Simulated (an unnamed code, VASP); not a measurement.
# Cross-check of Ni (Ni wire along [110], 9 atoms a period) between VASP and the unnamed code, part 2 of 2

Wanted: the spread between two codes on one cell, functional and k mesh. The cell is taken from a series of runs on this material, whose earlier steps may have relaxed, scaled, displaced or heated it; both programs get it as it stands.

VASP 6.6.1 and the unnamed code.

So far: The structure; the unnamed code: single point, PBE.

### 3. VASP: single point, PBE

Level of this step: PBE, spin-polarised from a ferromagnetic start; plane waves and PAW (Ni) (VASP).

The same cell, functional, mesh and smearing now go to VASP, with its own data sets.

Lines of VASP's logs that name or quote its potential files are left out.

Input file INCAR:

```
SYSTEM = Ni
PREC = Accurate
ENCUT = 520
EDIFF = 1E-06
NELM = 200
ISMEAR = -1
SIGMA = 0.05
LREAL = .FALSE.
ALGO = Normal
GGA = PE
NBANDS = 65
ISPIN = 2
MAGMOM = 0.77 0.76 0.85 0.77 0.78 0.78 0.78 0.78 0.76
LASPH = .TRUE.
LMAXMIX = 4
LORBIT = 11
LWAVE = .FALSE.
LCHARG = .FALSE.
ISIF = 2
GGA_COMPAT = .FALSE.
KPAR = 2
```

Input file POSCAR:

```
Ni
1.0
   13.8400000000      0.0000000000      0.0000000000
    0.0000000000     11.7780000000      0.0000000000
    0.0000000000      0.0000000000      2.4208614145
Ni
9
Direct
    0.2601706870      0.5000000000      0.0000000000
    0.5000000000      0.7074770190      0.0000000000
    0.5000000000      0.5000000000      0.0000000000
    0.7398293130      0.5000000000      0.0000000000
    0.3754761150      0.3910709180      0.5000000000
    0.3754761150      0.6089290820      0.5000000000
    0.6245238850      0.3910709180      0.5000000000
    0.6245238850      0.6089290820      0.5000000000
    0.5000000000      0.2925229810      0.0000000000
```

Input file KPOINTS:

```
Automatic mesh
0
Gamma
1 1 34
0 0 0
```

The projector-augmented-wave data sets are Ni (PBE family, release 64).

Started as:

```console
$ mpirun -np 2 vasp_std
```

Numbers of over 12 decimals in the logs are rounded to 6 here.

Log:

```text
[banner, memory and clock lines left out]
running    2 mpi-ranks, on    1 nodes
 distrk:  each k-point on    1 cores,    2 groups
 distr:  one band on    1 cores,    1 groups

 POSCAR found type information on POSCAR Ni
 POSCAR found :  1 types and       9 ions
 LDA part: xc-table for (Slater+PW92), standard interpolation
 POSCAR, INCAR and KPOINTS ok, starting setup
 FFT: planning ... GRIDC
 FFT: planning ... GRID_SOFT
 FFT: planning ... GRID
 WAVECAR not read
 entering main loop
       N       E                     dE             d eps       ncg     rms          rms(c)
DAV:   1     0.607872980831E+03    0.60787E+03   -0.37026E+04  4696   0.132E+03
DAV:   2    -0.627186252442E+01   -0.61414E+03   -0.58081E+03  4680   0.303E+02
DAV:   3    -0.480002605580E+02   -0.41728E+02   -0.39110E+02  5137   0.112E+02
DAV:   4    -0.488210466810E+02   -0.82079E+00   -0.81780E+00  5257   0.176E+01
DAV:   5    -0.488386870739E+02   -0.17640E-01   -0.17640E-01  6984   0.164E+00    0.263E+01
DAV:   6    -0.523726378686E+02   -0.35340E+01   -0.69591E+01  5253   0.104E+02    0.478E+01
DAV:   7    -0.496731245762E+02    0.26995E+01   -0.12655E+02  5135   0.111E+02    0.284E+01
DAV:   8    -0.442970869528E+02    0.53760E+01   -0.13337E+01  5288   0.466E+01    0.235E+01
DAV:   9    -0.471985678031E+02   -0.29015E+01   -0.35053E+01  5393   0.706E+01    0.312E+01
DAV:  10    -0.471077207937E+02    0.90847E-01   -0.22601E+01  5498   0.543E+01    0.320E+01
DAV:  11    -0.422387151220E+02    0.48690E+01   -0.52405E+00  5879   0.437E+01    0.207E+01
DAV:  12    -0.415852896094E+02    0.65343E+00   -0.62721E+00  5502   0.219E+01    0.892E+00
DAV:  13    -0.416540008402E+02   -0.68711E-01   -0.56553E-01  5024   0.665E+00    0.639E+00
DAV:  14    -0.416430359191E+02    0.10965E-01   -0.29721E-01  7203   0.781E+00    0.229E+00
[...]
DAV:  29    -0.416593892319E+02   -0.14971E-03   -0.59862E-06  4414   0.276E-02    0.116E-02
DAV:  30    -0.416595106324E+02   -0.12140E-03   -0.54824E-06  4252   0.163E-02    0.115E-02
DAV:  31    -0.416595787931E+02   -0.68161E-04   -0.33430E-06  3742   0.256E-02    0.596E-03
DAV:  32    -0.416596065834E+02   -0.27790E-04   -0.19757E-06  3701   0.806E-03    0.726E-03
DAV:  33    -0.416596210657E+02   -0.14482E-04   -0.90026E-07  3300   0.773E-03    0.405E-03
DAV:  34    -0.416596265978E+02   -0.55322E-05   -0.35062E-07  3172   0.331E-03    0.236E-03
DAV:  35    -0.416596281333E+02   -0.15354E-05   -0.87002E-08  3087   0.292E-03    0.594E-04
DAV:  36    -0.416596284647E+02   -0.33139E-06   -0.70194E-08  3046   0.130E-03
   1 F= -.41659628E+02 E0= -.41593948E+02  d E =-.131360E+00  mag=     6.7221
```

Hardware: 2 MPI ranks of Intel Xeon 6975P-C (Granite Rapids), shared host.

From OUTCAR (step 3):

```text
ion  position               nearest neighbor table
   1  0.260  0.500  0.000-   5 2.38   6 2.38   5 2.38   6 2.38
   2  0.500  0.707  0.000-   6 2.40   8 2.40   6 2.40   8 2.40   3 2.44
   3  0.500  0.500  0.000-   2 2.44   9 2.44   6 2.47   7 2.47   8 2.47   5 2.47   5 2.47   6 2.47
                             7 2.47   8 2.47
   4  0.740  0.500  0.000-   7 2.38   8 2.38   7 2.38   8 2.38
   5  0.375  0.391  0.500-   1 2.38   1 2.38   9 2.40   9 2.40   3 2.47   3 2.47   6 2.57
   6  0.375  0.609  0.500-   1 2.38   1 2.38   2 2.40   2 2.40   3 2.47   3 2.47   5 2.57
   7  0.625  0.391  0.500-   4 2.38   4 2.38   9 2.40   9 2.40   3 2.47   3 2.47   8 2.57
   8  0.625  0.609  0.500-   4 2.38   4 2.38   2 2.40   2 2.40   3 2.47   3 2.47   7 2.57
   9  0.500  0.293  0.000-   5 2.40   7 2.40   5 2.40   7 2.40   3 2.44

  LATTYP: Found a simple orthorhombic cell.
 ALAT       =     2.4208614145
 B/A-ratio  =     4.8652103460
 C/A-ratio  =     5.7169732712

 Subroutine GETGRP returns: Found  8 space group operations
 (whereof  8 operations were pure point group operations)

The static configuration has the point symmetry D_2h.

 Found     18 irreducible k-points:

   k-points           NKPTS =     18   k-points in BZ     NKDIM =     18   number of bands    NBANDS=     65

   dimension x,y,z NGX =   108 NGY =   90 NGZ =   18
   dimension x,y,z NGXF=   216 NGYF=  180 NGZF=   36

   ENCUT  =  520.0 eV  38.22 Ry    6.18 a.u.  25.73 21.90  4.50*2*pi/ulx,y,z

   NELECT =      90.0000    total number of electrons

 k-points in reciprocal lattice and weights: Automatic mesh
   0.00000000  0.00000000  0.00000000       0.029
   0.00000000  0.00000000  0.02941176       0.059
   0.00000000  0.00000000  0.05882353       0.059
   0.00000000  0.00000000  0.08823529       0.059
   0.00000000  0.00000000  0.11764706       0.059
   0.00000000  0.00000000  0.14705882       0.059
   0.00000000  0.00000000  0.17647059       0.059
   0.00000000  0.00000000  0.20588235       0.059
   0.00000000  0.00000000  0.23529412       0.059
[...]
0.00000000  0.00000000  0.47058824       0.059
   0.00000000  0.00000000  0.50000000       0.029

 average (electrostatic) potential at core
       1 -92.1645       2 -92.2627       3 -92.6619       4 -92.1645       5 -92.3944
       6 -92.3944       7 -92.3944       8 -92.3944       9 -92.2627

 E-fermi :  -1.0910

 spin component 1
 k-point     1 :       0.0000    0.0000    0.0000
  band No.  band energies     occupation
    ...
     47      -1.6702      0.99999
     48      -1.6629      0.99999
     49      -1.5812      0.99994
     50      -1.5674      0.99993
     51      -1.3764      0.99669
     52      -0.9900      0.11726
     53      -0.3694      0.00000
     54      -0.0344      0.00000
     55       0.5981      0.00000
     56       0.9741      0.00000
    ...

 k-point     2 :       0.0000    0.0000    0.0294
  band No.  band energies     occupation
    ...
     47      -1.7066      1.00000
     48      -1.6794      0.99999
     49      -1.6129      0.99997
     50      -1.5920      0.99996
     51      -1.3353      0.99251
     52      -0.9483      0.05445
     53      -0.3036      0.00000
     54       0.0313      0.00000
     55       0.6266      0.00000
     56       1.0071      0.00000
    ...

 k-point     3 :       0.0000    0.0000    0.0588
  band No.  band energies     occupation
    ...
     47      -1.7239      1.00000
     48      -1.7000      0.99999
     49      -1.6459      0.99998
     50      -1.5619      0.99992
     51      -1.2266      0.93771
     52      -0.8365      0.00612
     53      -0.1314      0.00000
     54       0.2100      0.00000
     55       0.7122      0.00000
     56       1.1038      0.00000
    ...

 k-point     4 :       0.0000    0.0000    0.0882
  band No.  band energies     occupation
    ...
     46      -1.8552      1.00000
     47      -1.8485      1.00000
     48      -1.7221      1.00000
     49      -1.6819      0.99999
     50      -1.3666      0.99598
     51      -1.0727      0.40970
     52      -0.6758      0.00025
     53       0.1043      0.00000
     54       0.4675      0.00000
     55       0.8555      0.00000
    ...

 k-point     5 :       0.0000    0.0000    0.1176
  band No.  band energies     occupation
    ...
     46      -1.8897      1.00000
     47      -1.8883      1.00000
     48      -1.7377      1.00000
     49      -1.7261      1.00000
     50      -1.1485      0.75969
     51      -0.8876      0.01682
     52      -0.4798      0.00000
     53       0.3726      0.00000
     54       0.7786      0.00000
     55       1.0573      0.00000
    ...

 k-point     6 :       0.0000    0.0000    0.1471
  band No.  band energies     occupation
    ...
     45      -1.8986      1.00000
     46      -1.8924      1.00000
     47      -1.8820      1.00000
     48      -1.7594      1.00000
     49      -1.7345      1.00000
     50      -0.9165      0.02964
     51      -0.6778      0.00026
     52      -0.2560      0.00000
     53       0.6568      0.00000
     54       1.1291      0.00000
    ...

  Total       -0.0222730     -0.0324869      0.1627520      0.0000000      0.0000000      0.0000000
  in kB       -0.0904298     -0.1318989      0.6607837      0.0000000      0.0000000      0.0000000
  external PRESSURE =       0.1461517 kB  Pullay stress =       0.0000000 kB

  energy-cutoff  :      520.00
  volume of cell :      394.62
      direct lattice vectors                 reciprocal lattice vectors
    13.840000000  0.000000000  0.000000000     0.072254335  0.000000000  0.000000000
     0.000000000 11.778000000  0.000000000     0.000000000  0.084904058  0.000000000
     0.000000000  0.000000000  2.420861415     0.000000000  0.000000000  0.413076103

 POSITION                                       TOTAL-FORCE (eV/Angst)
 -----------------------------------------------------------------------------------
      3.60076      5.88900      0.00000        -0.009777      0.000000      0.000000
      6.92000      8.33266      0.00000         0.000000      0.006982      0.000000
      6.92000      5.88900      0.00000         0.000000      0.000000      0.000000
     10.23924      5.88900      0.00000         0.009777      0.000000      0.000000
      5.19659      4.60603      1.21043         0.004402      0.005238      0.000000
      5.19659      7.17197      1.21043         0.004402     -0.005238      0.000000
      8.64341      4.60603      1.21043        -0.004402      0.005238     -0.000000
      8.64341      7.17197      1.21043        -0.004402     -0.005238      0.000000
      6.92000      3.44534      0.00000         0.000000     -0.006982     -0.000000
 -----------------------------------------------------------------------------------
    total drift:                                0.000000      0.000000      0.000000

  FREE ENERGIE OF THE ION-ELECTRON SYSTEM (eV)
  ---------------------------------------------------
  free  energy   TOTEN  =       -41.6596284647 eV

  energy  without entropy=      -41.5282682250  energy(sigma->0) =      -41.59394834

 total charge
# of ion       s       p       d       tot
------------------------------------------
    1        0.516   0.301   8.351   9.168
    2        0.513   0.337   8.341   9.190
    3        0.500   0.521   8.329   9.349
    4        0.516   0.301   8.351   9.168
    5        0.507   0.432   8.320   9.259
    6        0.507   0.432   8.320   9.259
    7        0.507   0.432   8.320   9.259
    8        0.507   0.432   8.320   9.259
    9        0.513   0.337   8.341   9.190
--------------------------------------------------
tot          4.584   3.523  74.993  83.100

 magnetization (x)
# of ion       s       p       d       tot
------------------------------------------
    1       -0.002  -0.011   0.759   0.746
    2        0.003  -0.010   0.735   0.727
    3       -0.007  -0.029   0.841   0.806
    4       -0.002  -0.011   0.759   0.746
    5       -0.004  -0.023   0.762   0.735
    6       -0.004  -0.023   0.762   0.735
    7       -0.004  -0.023   0.762   0.735
    8       -0.004  -0.023   0.762   0.735
    9        0.003  -0.010   0.735   0.727
--------------------------------------------------
tot         -0.021  -0.162   6.876   6.692

[... 6 further parts left out ...]
```

The magnetic state follows from one typed start and may not be the lowest.

### 4. Comparison

Known differences besides the potentials themselves: VASP starts from the moments at which the unnamed code ended; the data sets hold 162 valence electrons in the unnamed code (on its PAW soft_1 files) and 90 in VASP; the cutoff is 420 eV in the unnamed code and 520 eV in VASP; site moments are counted in spheres of each program's own size. Total energies have different zeros and are not compared.

Compared:

```csv
quantity,unnamed code,VASP,difference
total moment (μB),6.83,6.72,+0.10
moment on Ni3 (μB),0.85,0.81,+0.05
moment on Ni1 (μB),0.77,0.75,+0.03
moment on Ni4 (μB),0.77,0.75,+0.03
moment on Ni5 (μB),0.78,0.73,+0.04
moment on Ni7 (μB),0.78,0.73,+0.04
moment on Ni6 (μB),0.78,0.73,+0.04
moment on Ni8 (μB),0.78,0.73,+0.04
moment on Ni2 (μB),0.76,0.73,+0.03
```

### 5. Summary of results

* difference in total moment (single point, PBE): 0.10 μB

In words: The difference in total moment is 0.10 μB (single point, PBE). The data sets hold unlike numbers of valence electrons (162 in the unnamed code and 90 in VASP), so part of the differences may come from the potentials. How closely two codes agree says nothing of how well the functional describes the real material.

[Lines on the potential files, build, host, timing and source positions are cut from VASP's logs without a mark.]

[Logs are printed without paths, hosts, clocks, repeated set-up lines and the standing remarks that a program may print on its own settings, such as how far it seeks lower states.]

[Hosts, paths, dates, database ids (printed as entryN), source tags and the programs' standing remarks are cut or masked in the printed files.]

[VASP runs that did not converge can be left out without a line of their own.]
